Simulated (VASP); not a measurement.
Computed with PBEsol GGA, VASP's PBE PAW potentials (set 64) (plane waves; VASP 6.6.1).

VASP input:

### POSCAR
```
HfS
3.3523980
  0.9999998594   0.0000000000   0.0000000000
 -0.4999999297   0.8660252250   0.0000000000
  0.0000000000   0.0000000000   1.0163162809
Hf S
1 1
Cart
  0.0000000000   0.0000000000   0.0000000000
  0.5000004297   0.2886747863   0.5081581405
```

KPOINTS:
```
Automatic mesh
0
Gamma
14 14 12
0 0 0
```

INCAR:
```
LREAL=F   # projection in real space or not
LASPH=T   # aspherical one-centre terms
LMAXMIX=6
SYSTEM=HfS
ALGO=Normal
NELM=100   # most electronic steps
ENCUT=400   # plane-wave cut-off (eV)
PREC=Accurate
EDIFF=1E-7
LCHARG=T
LORBIT=11   # lm-projected
ISMEAR=-5   # tetrahedra, Bloechl
ISIF=2
LWAVE=F
NEDOS=601   # DOS grid
GGA=PS
```

POTCAR, in this order: Hf_pv S (PBE.64 set). Program: vasp_std.

Unless said otherwise, spin-orbit coupling is left out, though it shifts the bands of the heavy elements here.

Predict the energy per atom (σ→0), band gap (on the k-mesh).

```json
{
 "energy per atom (σ→0)": "-9.104 eV/atom",
 "band gap (on the k-mesh)": "none (metal, semimetal or under 0.01 eV)"
}
```

File OSZICAR:
```
...
DAV:   8    -0.182085066658E+02    0.20366E-01   -0.85829E-02  4660   0.218E+00    0.642E-01
DAV:   9    -0.182084294140E+02    0.77252E-04   -0.47720E-03  5124   0.603E-01    0.302E-01
DAV:  10    -0.182084362821E+02   -0.68680E-05   -0.10004E-04  4908   0.791E-02    0.537E-02
DAV:  11    -0.182084379631E+02   -0.16810E-05   -0.11468E-05  5172   0.243E-02    0.219E-02
DAV:  12    -0.182084371367E+02    0.82642E-06   -0.22084E-06  4888   0.121E-02    0.636E-03
DAV:  13    -0.182084368787E+02    0.25799E-06   -0.18070E-07  3676   0.384E-03    0.151E-03
DAV:  14    -0.182084369042E+02   -0.25552E-07   -0.28858E-08  2688   0.158E-03
   1 F= -.18208437E+02 E0= -.18208437E+02  d E =0.000000E+00
```

The structure comes from a computed database's HfS entry (P-6m2); how it stands against other phases isn't given here. It was relaxed first.
